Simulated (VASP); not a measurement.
# Gap, carriers and strain in BiP, part 3 of 3

Wanted: where the band edges of BiP lie, how heavy the carriers are and how strain moves the gap. The cell is generated by rule, not measured, and may not be a known phase.

VASP 6.6.1, plane waves and PAW; the level of theory is named at each step.

Still holding for the runs below: The k-mesh is coarse for a metal.

So far. Step 3 (Bands on a dense mesh): At 18.2 GPa the cell is away from the equilibrium volume of this level: left free, it would expand. Step 5 (Orbitals for bands with HSE06): The run ends at a pressure of 16.40 GPa.

The structure was built from a prototype and need not be the compound's stable phase.

### 6. Bands with HSE06

This step: HSE06; plane waves and PAW (Bi_d, P); invented cell (VASP 6.6.1).

A quarter of screened exact exchange corrects much of the semilocal gap error; its cost forces a coarser mesh.

INCAR reads:

```
SYSTEM = BiP
PREC = Accurate
ENCUT = 400
EDIFF = 1E-06
NELM = 100
ISMEAR = 0
SIGMA = 0.02
LREAL = .FALSE.
ALGO = Normal
LHFCALC = .TRUE.
AEXX = 0.25
GGA = PE
HFSCREEN = 0.2
LASPH = .TRUE.
NBANDS = 16
PRECFOCK = Fast
LORBIT = 11
LWAVE = .FALSE.
LCHARG = .FALSE.
KPAR = 4
ISIF = 2
```

POSCAR reads:

```
BiP
1.0
    0.0000000000      2.9791300000      2.9791300000
    2.9791300000      0.0000000000      2.9791300000
    2.9791300000      2.9791300000      0.0000000000
Bi P
1 1
Direct
    0.0000000000      0.0000000000      0.0000000000
    0.2500000000      0.2500000000      0.2500000000
```

KPOINTS reads:

```
Automatic mesh
0
Gamma
4 4 4
0 0 0
```

KPOINTS_OPT reads:

```
Line mode
8
Line-mode
Reciprocal
  0.00000000   0.00000000   0.00000000 GAMMA
  0.50000000   0.00000000   0.50000000 X

  0.50000000   0.00000000   0.50000000 X
  0.50000000   0.25000000   0.75000000 W

  0.50000000   0.25000000   0.75000000 W
  0.37500000   0.37500000   0.75000000 K

  0.37500000   0.37500000   0.75000000 K
  0.00000000   0.00000000   0.00000000 GAMMA

  0.00000000   0.00000000   0.00000000 GAMMA
  0.50000000   0.50000000   0.50000000 L

  0.50000000   0.50000000   0.50000000 L
  0.62500000   0.25000000   0.62500000 U

  0.62500000   0.25000000   0.62500000 U
  0.50000000   0.25000000   0.75000000 W

  0.50000000   0.25000000   0.75000000 W
  0.50000000   0.50000000   0.50000000 L

  0.50000000   0.50000000   0.50000000 L
  0.37500000   0.37500000   0.75000000 K

  0.62500000   0.25000000   0.62500000 U
  0.50000000   0.00000000   0.50000000 X
```

The projector-augmented-wave data sets are Bi_d and P (PBE family, release 64).

The run starts from files that an earlier step left in the folder.

Command:

```bash
> mpirun -np 4 vasp_std
```

Log:

```text
[banner, memory and clock lines left out]
running    4 mpi-ranks, on    1 nodes
 distrk:  each k-point on    1 cores,    4 groups
 distr:  one band on    1 cores,    1 groups

 POSCAR found type information on POSCAR BiP
 POSCAR found :  2 types and       2 ions
 LDA part: xc-table for (Slater+PW92), standard interpolation
 found WAVECAR, reading the header
 POSCAR, INCAR and KPOINTS ok, starting setup
 FFT: planning ... GRIDC
 FFT: planning ... GRID_SOFT
 FFT: planning ... GRID
 reading WAVECAR
 the WAVECAR file was read successfully
 initial charge from wavefunction
 entering main loop
       N       E                     dE             d eps       ncg     rms          rms(c)
DAV:   1    -0.975263597442E+01   -0.97526E+01   -0.35061E-01   344   0.609E+00    0.108E+00
DAV:   2    -0.975607429811E+01   -0.34383E-02   -0.21891E-02   296   0.873E-01    0.682E-01
DAV:   3    -0.975631935025E+01   -0.24505E-03   -0.22566E-03   368   0.231E-01    0.357E-01
DAV:   4    -0.975636546737E+01   -0.46117E-04   -0.11492E-04   344   0.638E-02    0.188E-01
DAV:   5    -0.975637018210E+01   -0.47147E-05   -0.35695E-05   440   0.405E-02    0.105E-01
DAV:   6    -0.975637721829E+01   -0.70362E-05   -0.13243E-05   344   0.204E-02    0.594E-02
DAV:   7    -0.975638136202E+01   -0.41437E-05   -0.31124E-06   320   0.102E-02    0.333E-02
DAV:   8    -0.975638344657E+01   -0.20846E-05   -0.63844E-07   224   0.519E-03    0.195E-02
DAV:   9    -0.975638471328E+01   -0.12667E-05   -0.47406E-07   224   0.433E-03    0.106E-02
DAV:  10    -0.975638545651E+01   -0.74323E-06   -0.16551E-07   224   0.314E-03
   1 F= -.97563855E+01 E0= -.97558565E+01  d E =-.105786E-02
 Start KPOINTS_OPT (optional k-point list driver)
k-point batch [1-8\80]
       N       E                     dE             ncg
DAV:   1    -0.639018178199E+02   -0.23755E+04      264
DAV:   2    -0.138477863824E+04   -0.13209E+04      256
DAV:   3    -0.148087013638E+04   -0.96091E+02      328
DAV:   4    -0.148378950016E+04   -0.29194E+01      344
DAV:   5    -0.148387554229E+04   -0.86042E-01      400
DAV:   6    -0.148387819457E+04   -0.26523E-02      376
DAV:   7    -0.148387822938E+04   -0.34809E-04      392
DAV:   8    -0.148387822974E+04   -0.36173E-06      280
[...]
k-point batch [73-80\80]
       N       E                     dE             ncg
DAV:   1    -0.234451653119E+03   -0.52156E+04      256
DAV:   2    -0.145544296251E+04   -0.12210E+04      264
DAV:   3    -0.154058352617E+04   -0.85141E+02      336
DAV:   4    -0.154303037343E+04   -0.24468E+01      344
DAV:   5    -0.154311192856E+04   -0.81555E-01      408
DAV:   6    -0.154311580969E+04   -0.38811E-02      424
DAV:   7    -0.154311585785E+04   -0.48168E-04      392
DAV:   8    -0.154311585831E+04   -0.45470E-06      312
```

Elapsed: 6 min, on 4 MPI ranks of AMD EPYC 7R43, shared host; peak memory 0.94 GiB.

Parts of OUTCAR (step 6):

```text
   k-points           NKPTS =      8   k-points in BZ     NKDIM =     64   number of bands    NBANDS=     16

   NELECT =      20.0000    total number of electrons

  exchange ACFDT corr.  =         0.00000000  see jH, gK, PRB 81, 115126

 E-fermi :   6.7834

 k-point     1 :       0.0000    0.0000    0.0000
  band No.  band energies     occupation
    ...
      6      -9.6536      2.00000
      7       1.5082      2.00000
      8       4.1944      2.00000
      9       4.1944      2.00000
     10       4.1944      2.00000
     11       7.8194      0.00000
     12       7.8194      0.00000
     13       7.8194      0.00000
     14      11.6118      0.00000
     15      14.9399      0.00000
    ...

  Total        4.8890149      4.8890149      4.8890149      0.0000000      0.0000000      0.0000000
  in kB      148.1267814    148.1267814    148.1267814      0.0000000      0.0000000      0.0000000
  external PRESSURE =     148.1267814 kB  Pullay stress =       0.0000000 kB

 POSITION                                       TOTAL-FORCE (eV/Angst)
 -----------------------------------------------------------------------------------
      0.00000      0.00000      0.00000         0.000000      0.000000      0.000000
      1.48957      1.48957      1.48957        -0.000000     -0.000000     -0.000000
 -----------------------------------------------------------------------------------
    total drift:                               -0.000009     -0.000002     -0.000007

  FREE ENERGIE OF THE ION-ELECTRON SYSTEM (eV)
  ---------------------------------------------------
  free  energy   TOTEN  =        -9.7563854565 eV

  energy  without entropy=       -9.7553276010  energy(sigma->0) =       -9.75585653

[... 7 parts as in an earlier step ...]

[... 9 further parts left out ...]
```

The k-mesh is coarse for exact exchange; levels may shift by about 0.1 eV on a finer one. The PAW data sets were made with PBE, which is usual practice but a small mismatch for other functionals.

Numbers from this step:

| Property | Result |
| --- | --- |
| SCF cycles | 10 |
| free energy (TOTEN) | -9.756 eV |
| energy at zero smearing | -9.756 eV |
| Fermi energy | 6.783 eV |
| pressure | 14.81 GPa |

The electronic bands at the labelled points (eV, zero at the Fermi level; # counts the bands kept):

| point | #1 | #2 | #3 | #4 | #5 | #6 | #7 | #8 |
| --- | --- | --- | --- | --- | --- | --- | --- | --- |
| Γ | -5.28 | -2.59 | -2.59 | -2.59 | 1.04 | 1.04 | 1.04 | 4.83 |
| 0.43 of the way | -8.11 | -4.03 | -4.03 | -0.72 | -0.03 | 3.21 | 3.21 | 5.37 |
| X | -12.45 | -5.31 | -5.31 | -1.02 | -0.77 | 6.95 | 6.95 | 7.20 |
| 0.43 of the way | -12.43 | -5.60 | -5.56 | -0.38 | 0.02 | 5.67 | 5.68 | 7.75 |
| W | -12.38 | -5.98 | -5.87 | 0.93 | 2.59 | 2.63 | 4.03 | 7.98 |
| 0.43 of the way | -12.19 | -6.18 | -5.45 | 0.29 | 1.89 | 3.79 | 4.48 | 7.30 |
| K | -12.04 | -6.31 | -4.91 | -0.71 | 1.78 | 5.10 | 5.22 | 5.99 |
| 0.43 of the way | -9.60 | -5.45 | -3.59 | -0.93 | 2.38 | 2.54 | 3.12 | 6.37 |
| Γ | -5.28 | -2.59 | -2.59 | -2.59 | 1.04 | 1.04 | 1.04 | 4.83 |
| 0.57 of the way | -8.90 | -3.46 | -3.46 | -2.54 | 2.14 | 2.14 | 3.31 | 6.61 |
| L | -10.91 | -3.85 | -3.85 | -2.90 | 2.37 | 2.37 | 5.42 | 7.04 |
| 0.43 of the way | -11.07 | -5.49 | -4.20 | -1.17 | 2.11 | 3.17 | 4.97 | 7.22 |
| U | -12.04 | -6.31 | -4.91 | -0.71 | 1.78 | 5.10 | 5.22 | 5.99 |
| 0.57 of the way | -12.19 | -6.18 | -5.45 | 0.29 | 1.89 | 3.79 | 4.48 | 7.30 |
| W | -12.38 | -5.98 | -5.87 | 0.93 | 2.59 | 2.63 | 4.03 | 7.98 |
| 0.43 of the way | -11.38 | -6.07 | -4.77 | -0.17 | 2.01 | 3.50 | 5.05 | 6.07 |
| L | -10.91 | -3.85 | -3.85 | -2.90 | 2.37 | 2.37 | 5.42 | 7.04 |
| 0.43 of the way | -11.07 | -5.49 | -4.20 | -1.17 | 2.11 | 3.17 | 4.97 | 7.22 |
| K | -12.04 | -6.31 | -4.91 | -0.71 | 1.78 | 5.10 | 5.22 | 5.99 |
| jump to U | -12.04 | -6.31 | -4.91 | -0.71 | 1.78 | 5.10 | 5.22 | 5.99 |
| 0.57 of the way | -12.42 | -5.66 | -5.24 | -0.89 | -0.18 | 6.14 | 6.49 | 7.29 |
| X | -12.45 | -5.31 | -5.31 | -1.02 | -0.77 | 6.95 | 6.95 | 7.20 |

Of the projections kept (Bi, P), the largest for each band there; the rest of the weight can lie on other orbitals:

| point | #1 | #2 | #3 | #4 | #5 | #6 | #7 | #8 |
| --- | --- | --- | --- | --- | --- | --- | --- | --- |
| Γ | Bi 0.51 | P 0.58 | P 0.58 | P 0.58 | Bi 0.81 | Bi 0.81 | Bi 0.81 | Bi 0.77 |
| X | P 0.82 | Bi 0.53 | Bi 0.53 | P 0.56 | Bi 0.74 | Bi 0.58 | Bi 0.58 | P 0.82 |
| W | P 0.83 | Bi 0.59 | Bi 0.52 | P 0.70 | Bi 0.77 | P 0.67 | Bi 1.00 | P 0.59 |
| K | P 0.56 | Bi 0.56 | Bi 0.52 | Bi 0.53 | P 0.55 | Bi 0.71 | Bi 0.61 | P 0.54 |
| Γ | Bi 0.51 | P 0.58 | P 0.58 | P 0.58 | Bi 0.81 | Bi 0.81 | Bi 0.81 | Bi 0.77 |
| L | Bi 0.54 | P 0.51 | P 0.51 | Bi 0.54 | Bi 0.73 | Bi 0.73 | P 0.69 | P 0.69 |

The electronic bands as a text plot (rows in eV, shown from -8.0 to 4.8 only):

```
    4.6 |*   **        ** *       *    *     ** *  *       ***
    4.0 |            ***  *                  *  ***         *
    3.5 |            *     *          *          *   *     *
    3.0 |   *         *   *****            **      ** *   *
    2.4 |  *          *     ** *     * ***** **   ***  *** ***
    1.9 |            * ***    *      **     *  ***   **   *
    1.4 | *                    *** **                         *
    0.8 |**         ***         ***              ***
    0.3 |  *       **  *                            *
   -0.2 |   ****   *    *                       *              *
   -0.8 |   *** ***      *****               ***     *     ******
   -1.3 |  *   **             *             *         *   *
   -1.9 | *                    *           *
   -2.4 |*                      *******   *            * *
   -2.9 | *                   **** **  ***              *
   -3.5 |  *                ** *     ***
   -4.0 |   *              *            *****         *****
   -4.5 |    **           *   *           *  **      * * * ***
   -5.1 |*     ***      **        *        *   **   * *       ***
   -5.6 | *       ******    **     *        *    * * *    *    **
   -6.1 |            ***** *    **           ********      ****
   -6.7 |  *              *         *
   -7.2 |                      *
   -7.7 |                            *
         Γ       X    W  K        Γ      L     U  W     L   K|U X
```

### 7. Results

* gap, PBE: none
* gap with spin-orbit coupling: none
* gap, HSE06 without spin-orbit coupling: none

**Reading.** At this level the bands overlap or touch. Masses were not obtained, since there is no gap at this level. The strain response was not obtained, since there is no gap at this level.

[Lines on the potential files, build, host, timing and source positions are cut from VASP's logs without a mark.]

[Logs are printed without paths, hosts, clocks, repeated set-up lines and the standing remarks that a program may print on its own settings, such as how far it seeks lower states.]

[Hosts, paths, dates, database ids (printed as entryN), source tags and the programs' standing remarks are cut or masked in the printed files.]

[In band tables of VASP the shares of atoms and orbitals are scaled to a sum of 1 inside the atoms' spheres.]
